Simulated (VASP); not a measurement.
# MnSe with optB86b-vdW + U: from relaxation to properties, part 4 of 10

What structure does MnSe take at this level, and what are its properties? The start is a cell from a database of measured crystal structures.

VASP 6.6.1, plane waves and PAW; the level of theory is named at each step.

So far, gap on the k-mesh (eV): step 2 (magnetic order: ferromagnetic) 0.664; step 3 (magnetic order: antiferromagnetic, q = (0, 0, 1/2)) 1.79; step 4 (magnetic order: antiferromagnetic, q = (1/2, 1/2, 0)) 0.946.

The database entry behind the starting cell differs from later determinations by our own check (about 0.4 % short), so it need not match the best structure at ambient conditions.

## 6. Full relaxation (optB86b-vdW + U)

This step: optB86b-vdW, DFT+U (Mn d 5 eV), spin-polarised from an antiferromagnetic start; plane waves and PAW (Mn_pv, Se) (VASP 6.6.1).

The start need not lie at this functional's minimum. ISIF = 3 frees volume, shape and positions, and EDIFFG sets the threshold on forces and stress at which the search stops.

Contents of INCAR:

```
SYSTEM = MnSe
PREC = Accurate
ENCUT = 400
EDIFF = 1E-06
NELM = 100
ISMEAR = 0
SIGMA = 0.05
LREAL = .FALSE.
ALGO = Normal
GGA = MK
AGGAC = 0
LUSE_VDW = .TRUE.
PARAM1 = 0.1234
PARAM2 = 1
LASPH = .TRUE.
NBANDS = 27
ISPIN = 2
MAGMOM = 4.55 -4.55 0 0
LDAU = .TRUE.
LDAUTYPE = 2
LDAUL = 2 -1
LDAUU = 5 0
LDAUJ = 0 0
LDAUPRINT = 1
LMAXMIX = 4
LORBIT = 11
LWAVE = .FALSE.
LCHARG = .FALSE.
KPAR = 4
IBRION = 2
NSW = 60
ISIF = 3
EDIFFG = -0.01
```

Contents of POSCAR:

```
MnSe
1.0
    0.0000000000      2.7200000000      2.7200000000
    2.7200000000      0.0000000000      2.7200000000
    5.4400000000      5.4400000000      0.0000000000
Mn Se
2 2
Direct
    0.0000000000      0.0000000000      0.0000000000
    0.0000000000      0.0000000000      0.5000000000
    0.5000000000      0.5000000000      0.2500000000
    0.5000000000      0.5000000000      0.7500000000
```

Contents of KPOINTS:

```
Automatic mesh
0
Gamma
6 6 6
0 0 0
```

The projector-augmented-wave data sets are Mn_pv and Se (PBE family, release 64).

On the command line:

```
> mpirun -np 4 vasp_std
```

Output:

```text
[... set-up lines as in an earlier step ...]
 entering main loop
       N       E                     dE             d eps       ncg     rms          rms(c)
DAV:   1     0.331527895712E+03    0.33153E+03   -0.18494E+04  3944   0.122E+03
DAV:   2     0.114151006339E+02   -0.32011E+03   -0.30985E+03  3535   0.361E+02
DAV:   3    -0.116787639520E+02   -0.23094E+02   -0.22707E+02  4023   0.999E+01
DAV:   4    -0.122502780921E+02   -0.57151E+00   -0.57032E+00  3999   0.155E+01
DAV:   5    -0.122572040191E+02   -0.69259E-02   -0.69251E-02  4000   0.204E+00    0.123E+01
DAV:   6    -0.129303843322E+02   -0.67318E+00   -0.14208E+01  3474   0.429E+01    0.135E+01
DAV:   7    -0.140010825372E+02   -0.10707E+01   -0.30714E+00  3761   0.114E+01    0.761E+00
DAV:   8    -0.139616250704E+02    0.39457E-01   -0.26647E-01  3797   0.425E+00    0.454E+00
DAV:   9    -0.140337042534E+02   -0.72079E-01   -0.50611E-02  3702   0.246E+00    0.503E-01
DAV:  10    -0.140382992612E+02   -0.45950E-02   -0.11240E-02  4103   0.131E+00    0.212E-01
DAV:  11    -0.140387125898E+02   -0.41333E-03   -0.13383E-03  4070   0.281E-01    0.110E-01
DAV:  12    -0.140388327552E+02   -0.12017E-03   -0.15913E-04  4143   0.949E-02    0.562E-02
DAV:  13    -0.140388677047E+02   -0.34950E-04   -0.43987E-05  3661   0.477E-02    0.222E-02
DAV:  14    -0.140388712633E+02   -0.35586E-05   -0.47115E-06  3417   0.185E-02    0.762E-03
DAV:  15    -0.140388725491E+02   -0.12858E-05   -0.45883E-06  3897   0.123E-02    0.222E-03
DAV:  16    -0.140388738256E+02   -0.12766E-05   -0.35461E-07  1953   0.467E-03    0.198E-03
DAV:  17    -0.140388738493E+02   -0.23615E-07   -0.86437E-08  1905   0.175E-03
   1 F= -.14038874E+02 E0= -.14038874E+02  d E =-.140389E+02  mag=     0.0000
 curvature:   0.00 expect dE= 0.000E+00 dE for cont linesearch  0.000E+00
 trial: gam= 0.00000 g(F)=  0.200E-59 g(S)=  0.376E-01 ort = 0.000E+00 (trialstep = 0.100E+01)
 search vector abs. value=  0.376E-01
 bond charge predicted
       N       E                     dE             d eps       ncg     rms          rms(c)
DAV:   1    -0.146403903624E+02   -0.60152E+00   -0.12073E+01  3948   0.421E+01    0.795E+00
DAV:   2    -0.140604465623E+02    0.57994E+00   -0.19352E+00  3999   0.163E+01    0.706E+00
DAV:   3    -0.140727456826E+02   -0.12299E-01   -0.85942E-02  3868   0.230E+00    0.182E+00
DAV:   4    -0.140565117454E+02    0.16234E-01   -0.27704E-02  3656   0.857E-01    0.105E+00
DAV:   5    -0.140512605249E+02    0.52512E-02   -0.11257E-02  3848   0.471E-01    0.355E-01
DAV:   6    -0.140512795853E+02   -0.19060E-04   -0.11087E-03  3933   0.329E-01    0.193E-01
DAV:   7    -0.140513291926E+02   -0.49607E-04   -0.45176E-04  3666   0.168E-01    0.353E-02
DAV:   8    -0.140513276687E+02    0.15239E-05   -0.98409E-06  3716   0.212E-02    0.147E-02
DAV:   9    -0.140513308939E+02   -0.32252E-05   -0.52064E-06  3680   0.119E-02    0.102E-02
DAV:  10    -0.140513306510E+02    0.24294E-06   -0.78330E-07  1995   0.639E-03
   2 F= -.14051331E+02 E0= -.14051331E+02  d E =-.124568E-01  mag=     0.0000
 trial-energy change:   -0.012457  1 .order   -0.012951   -0.037574    0.011671
 step:   0.7518(harm=  0.7630)  dis= 0.00000  next Energy=   -14.052787 (dE=-0.139E-01)
 bond charge predicted
       N       E                     dE             d eps       ncg     rms          rms(c)
DAV:   1    -0.140888069482E+02   -0.37476E-01   -0.72356E-01  4033   0.999E+00    0.189E+00
DAV:   2    -0.140531436158E+02    0.35663E-01   -0.10647E-01  4036   0.438E+00    0.157E+00
DAV:   3    -0.140540322363E+02   -0.88862E-03   -0.69144E-03  3778   0.656E-01    0.422E-01
DAV:   4    -0.140530769235E+02    0.95531E-03   -0.14652E-03  3652   0.198E-01    0.241E-01
DAV:   5    -0.140527861650E+02    0.29076E-03   -0.62481E-04  3848   0.112E-01    0.846E-02
DAV:   6    -0.140527725750E+02    0.13590E-04   -0.60409E-05  3946   0.753E-02    0.452E-02
DAV:   7    -0.140527792661E+02   -0.66911E-05   -0.31156E-05  3708   0.461E-02    0.128E-02
DAV:   8    -0.140527791687E+02    0.97444E-07   -0.63014E-07  1935   0.663E-03
   3 F= -.14052779E+02 E0= -.14052779E+02  d E =-.139053E-01  mag=     0.0000
 curvature:  -0.38 expect dE=-0.309E-04 dE for cont linesearch -0.120E-05
 trial: gam= 0.01134 g(F)=  0.297E-58 g(S)=  0.813E-04 ort =-0.345E-03 (trialstep = 0.950E+00)
 search vector abs. value=  0.783E-04
 reached required accuracy - stopping structural energy minimisation
```

It took 3.4 min on 4 MPI ranks of AMD EPYC 7R43, shared host; peak memory 2 GiB; 13 min of CPU time.

Parts of OUTCAR (step 6):

```text
   k-points           NKPTS =     32   k-points in BZ     NKDIM =     32   number of bands    NBANDS=     27

   NELECT =      38.0000    total number of electrons

atom =   1  type =  1  l = 2

 onsite density matrix

spin component  1

  0.9370 -0.0000 -0.0006 -0.0000 -0.0000
 -0.0000  0.9370 -0.0003  0.0000  0.0005
 -0.0006 -0.0003  0.9539 -0.0003  0.0000
 -0.0000  0.0000 -0.0003  0.9370 -0.0005
 -0.0000  0.0005  0.0000 -0.0005  0.9539

spin component  2

  0.0129 -0.0000  0.0006 -0.0000 -0.0000
 -0.0000  0.0129  0.0003  0.0000 -0.0005
  0.0006  0.0003  0.0778  0.0003 -0.0000
 -0.0000  0.0000  0.0003  0.0129  0.0005
 -0.0000 -0.0005 -0.0000  0.0005  0.0778

 occupancies and eigenvectors

  o =  0.0129  v =  0.0000  0.0000  0.0000  0.0000  0.0000 -0.7448 -0.6620  0.0109 -0.0828 -0.0049      0.0000  0.0000  0.0000  0.0000  0.0000  0.0000  0.0000  0.0000  0.0000  0.0000
  o =  0.0129  v =  0.0000  0.0000  0.0000  0.0000  0.0000 -0.3344  0.4778  0.0049 -0.8122  0.0109      0.0000  0.0000  0.0000  0.0000  0.0000  0.0000  0.0000  0.0000  0.0000  0.0000
  o =  0.0129  v =  0.0000  0.0000  0.0000  0.0000  0.0000 -0.5774  0.5774 -0.0000  0.5774 -0.0000      0.0000  0.0000  0.0000  0.0000  0.0000  0.0000  0.0000  0.0000  0.0000  0.0000
  o =  0.0778  v =  0.0000  0.0000  0.0000  0.0000  0.0000  0.0084 -0.0001  0.8595  0.0085  0.5110      0.0000  0.0000  0.0000  0.0000  0.0000  0.0000  0.0000  0.0000  0.0000  0.0000
  o =  0.0778  v =  0.0000  0.0000  0.0000  0.0000  0.0000 -0.0050 -0.0097 -0.5110  0.0048  0.8595      0.0000  0.0000  0.0000  0.0000  0.0000  0.0000  0.0000  0.0000  0.0000  0.0000
  o =  0.9369  v = -0.3740  0.4409 -0.0191 -0.8149 -0.0369  0.0000  0.0000  0.0000  0.0000  0.0000      0.0000  0.0000  0.0000  0.0000  0.0000  0.0000  0.0000  0.0000  0.0000  0.0000
  o =  0.9369  v =  0.7250  0.6864  0.0369  0.0386 -0.0191  0.0000  0.0000  0.0000  0.0000  0.0000      0.0000  0.0000  0.0000  0.0000  0.0000  0.0000  0.0000  0.0000  0.0000  0.0000
  o =  0.9371  v =  0.5774 -0.5774  0.0000 -0.5774  0.0000  0.0000  0.0000  0.0000  0.0000  0.0000      0.0000  0.0000  0.0000  0.0000  0.0000  0.0000  0.0000  0.0000  0.0000  0.0000
  o =  0.9539  v =  0.0000  0.0294 -0.0000 -0.0294  0.9991  0.0000  0.0000  0.0000  0.0000  0.0000      0.0000  0.0000  0.0000  0.0000  0.0000  0.0000  0.0000  0.0000  0.0000  0.0000
  o =  0.9539  v = -0.0339 -0.0170  0.9991 -0.0170  0.0000  0.0000  0.0000  0.0000  0.0000  0.0000      0.0000  0.0000  0.0000  0.0000  0.0000  0.0000  0.0000  0.0000  0.0000  0.0000

atom =   2  type =  1  l = 2

 onsite density matrix

spin component  1

  0.0129 -0.0000  0.0006 -0.0000  0.0000
 -0.0000  0.0129  0.0003  0.0000 -0.0005
  0.0006  0.0003  0.0778  0.0003 -0.0000
 -0.0000  0.0000  0.0003  0.0129  0.0005
  0.0000 -0.0005 -0.0000  0.0005  0.0778

spin component  2

  0.9370 -0.0000 -0.0006 -0.0000  0.0000
 -0.0000  0.9370 -0.0003  0.0000  0.0005
 -0.0006 -0.0003  0.9539 -0.0003  0.0000
 -0.0000  0.0000 -0.0003  0.9370 -0.0005
  0.0000  0.0005  0.0000 -0.0005  0.9539

 occupancies and eigenvectors

  o =  0.0129  v = -0.7856 -0.5852  0.0115 -0.2004 -0.0032  0.0000  0.0000  0.0000  0.0000  0.0000      0.0000  0.0000  0.0000  0.0000  0.0000  0.0000  0.0000  0.0000  0.0000  0.0000
  o =  0.0129  v = -0.2222  0.5693  0.0032 -0.7915  0.0115  0.0000  0.0000  0.0000  0.0000  0.0000      0.0000  0.0000  0.0000  0.0000  0.0000  0.0000  0.0000  0.0000  0.0000  0.0000
  o =  0.0129  v = -0.5774  0.5774 -0.0000  0.5774 -0.0000  0.0000  0.0000  0.0000  0.0000  0.0000      0.0000  0.0000  0.0000  0.0000  0.0000  0.0000  0.0000  0.0000  0.0000  0.0000
  o =  0.0778  v = -0.0003  0.0083 -0.0308 -0.0086 -0.9995  0.0000  0.0000  0.0000  0.0000  0.0000      0.0000  0.0000  0.0000  0.0000  0.0000  0.0000  0.0000  0.0000  0.0000  0.0000
  o =  0.0778  v =  0.0097  0.0051  0.9995  0.0046 -0.0308  0.0000  0.0000  0.0000  0.0000  0.0000      0.0000  0.0000  0.0000  0.0000  0.0000  0.0000  0.0000  0.0000  0.0000  0.0000
  o =  0.9369  v =  0.0000  0.0000  0.0000  0.0000  0.0000 -0.3240  0.4863 -0.0165 -0.8104 -0.0382      0.0000  0.0000  0.0000  0.0000  0.0000  0.0000  0.0000  0.0000  0.0000  0.0000
  o =  0.9369  v =  0.0000  0.0000  0.0000  0.0000  0.0000  0.7487  0.6550  0.0382  0.0937 -0.0165      0.0000  0.0000  0.0000  0.0000  0.0000  0.0000  0.0000  0.0000  0.0000  0.0000
  o =  0.9371  v =  0.0000  0.0000  0.0000  0.0000  0.0000  0.5774 -0.5774 -0.0000 -0.5774  0.0000      0.0000  0.0000  0.0000  0.0000  0.0000  0.0000  0.0000  0.0000  0.0000  0.0000
  o =  0.9539  v =  0.0000  0.0000  0.0000  0.0000  0.0000 -0.0339 -0.0170  0.9991 -0.0170 -0.0000      0.0000  0.0000  0.0000  0.0000  0.0000  0.0000  0.0000  0.0000  0.0000  0.0000
  o =  0.9539  v =  0.0000  0.0000  0.0000  0.0000  0.0000  0.0000  0.0294  0.0000 -0.0294  0.9991      0.0000  0.0000  0.0000  0.0000  0.0000  0.0000  0.0000  0.0000  0.0000  0.0000

 E-fermi :   4.8289

 spin component 1
 k-point     1 :       0.0000    0.0000    0.0000
  band No.  band energies     occupation
    ...
     15       3.8186      1.00000
     16       3.8186      1.00000
     17       4.1605      1.00000
     18       4.1605      1.00000
     19       4.1743      1.00000
     20       6.7533      0.00000
     21       7.8504      0.00000
     22       7.8504      0.00000
     23       7.8745      0.00000
     24       8.1619      0.00000
    ...

 k-point     2 :       0.1667    0.0000    0.0000
  band No.  band energies     occupation
    ...
     15       2.4573      1.00000
     16       2.8028      1.00000
     17       3.3107      1.00000
     18       4.2835      1.00000
     19       4.2921      1.00000
     20       7.5202      0.00000
     21       7.6683      0.00000
     22       8.1112      0.00000
     23       8.2787      0.00000
     24       8.2787      0.00000
    ...

Total vdW correction in eV:      6.8855005

  Total       -0.0125194     -0.0125194     -0.0125194     -0.0323180      0.0323180      0.0323180
  in kB       -0.2424232     -0.2424232     -0.2424232     -0.6257984      0.6257984      0.6257984
  external PRESSURE =      -0.2424232 kB  Pullay stress =       0.0000000 kB

 POSITION                                       TOTAL-FORCE (eV/Angst)
 -----------------------------------------------------------------------------------
      0.00000      0.00000      0.00000         0.000000      0.000000     -0.000000
      2.74385      2.74385      0.00244         0.000000     -0.000000      0.000000
      2.74507      2.74507      2.74751        -0.000000     -0.000000     -0.000000
      5.48892      5.48892      2.74996         0.000000      0.000000      0.000000
 -----------------------------------------------------------------------------------
    total drift:                               -0.000000      0.000000      0.000000

  FREE ENERGIE OF THE ION-ELECTRON SYSTEM (eV)
  ---------------------------------------------------
  free  energy   TOTEN  =       -14.0527791687 eV

  energy  without entropy=      -14.0527791686  energy(sigma->0) =      -14.05277917

Total vdW correction in eV:      6.8855113

 reached required accuracy - stopping structural energy minimisation

 magnetization (x)
# of ion       s       p       d       tot
------------------------------------------
    1        0.027   0.021   4.514   4.562
    2       -0.027  -0.021  -4.514  -4.562
    3        0.000   0.000   0.000   0.000
    4        0.000   0.000   0.000   0.000
--------------------------------------------------
tot          0.000   0.000   0.000   0.000

[... 5 parts as in an earlier step ...]

[... 11 further parts left out ...]
```

The magnetic order is the lowest of the few collinear ones that converged above; longer or canted patterns were not tried. The cell is doubled for it, so bands and modes from the zone boundary of the chemical cell fold onto Γ and the labels are those of the larger cell. The run keeps the 12 symmetry operations of its start, so it cannot find a distortion of lower symmetry.

The steps of the relaxation:

```csv
step,energy less that of the first step (eV),largest force (eV/Å),pressure (GPa),volume (Å³)
1,0.0000,0.0000,2.02,80.49
2,-0.0125,0.0000,-0.61,83.49
3,-0.0139,0.0000,-0.02,82.74
```

```csv
cell as run,before,after,change
a (Å),3.847,3.884,+1.0 %
b (Å),3.847,3.884,+1.0 %
c (Å),7.693,7.761,+0.9 %
α (°),60.00,59.97,-0.0 %
β (°),60.00,59.97,-0.0 %
volume (Å³/atom),20.12,20.69,+2.8 %
```

The relaxed structure:

```cif
data_structure
_symmetry_space_group_name_H-M 'P 1'
_symmetry_Int_Tables_number 1
_cell_length_a 3.8838
_cell_length_b 3.8838
_cell_length_c 7.7608
_cell_angle_alpha 59.971
_cell_angle_beta 59.971
_cell_angle_gamma 60.000
_cell_volume 82.74
loop_
_atom_site_label
_atom_site_type_symbol
_atom_site_fract_x
_atom_site_fract_y
_atom_site_fract_z
_atom_site_occupancy
Mn1 Mn 0.00000 0.00000 0.00000 1
Mn2 Mn 0.00000 0.00000 0.50000 1
Se3 Se 0.50000 0.50000 0.25000 1
Se4 Se 0.50000 0.50000 0.75000 1
```

Numbers from this step:

```
irreducible k-points            : 32
symmetry operations             : 12
free energy (TOTEN)             : -14.05 eV
Fermi energy                    : 4.829 eV
pressure                        : -0.02424 GPa
valence top at k                : 0, 0, 0.5
conduction bottom at k          : 0.5, 0, 0
least direct gap at k           : 0.5, 0, 0
SCF cycles over all ionic steps : 35
gap on the k-mesh               : 1.527 eV
least direct gap on the k-mesh  : 2.142 eV
```

Spin moment in the PAW sphere by atom:

```csv
atom,spin moment in the PAW sphere (μB)
Mn1,4.56
Mn2,-4.56
Se3,0.00
Se4,0.00
```

It ends with forces that vanish by symmetry and a pressure of -0.02 GPa.

(Continued in part 5 of 10.)

[Lines on the potential files, build, host, timing and source positions are cut from VASP's logs without a mark.]

[Logs are printed without paths, hosts, clocks, repeated set-up lines and the standing remarks that a program may print on its own settings, such as how far it seeks lower states.]

[Hosts, paths, dates, database ids (printed as entryN), source tags and the programs' standing remarks are cut or masked in the printed files.]

[A measured line is paired with the nearest computed mode of its activity, which favours agreement.]

[In band tables of VASP the shares of atoms and orbitals are scaled to a sum of 1 inside the atoms' spheres.]
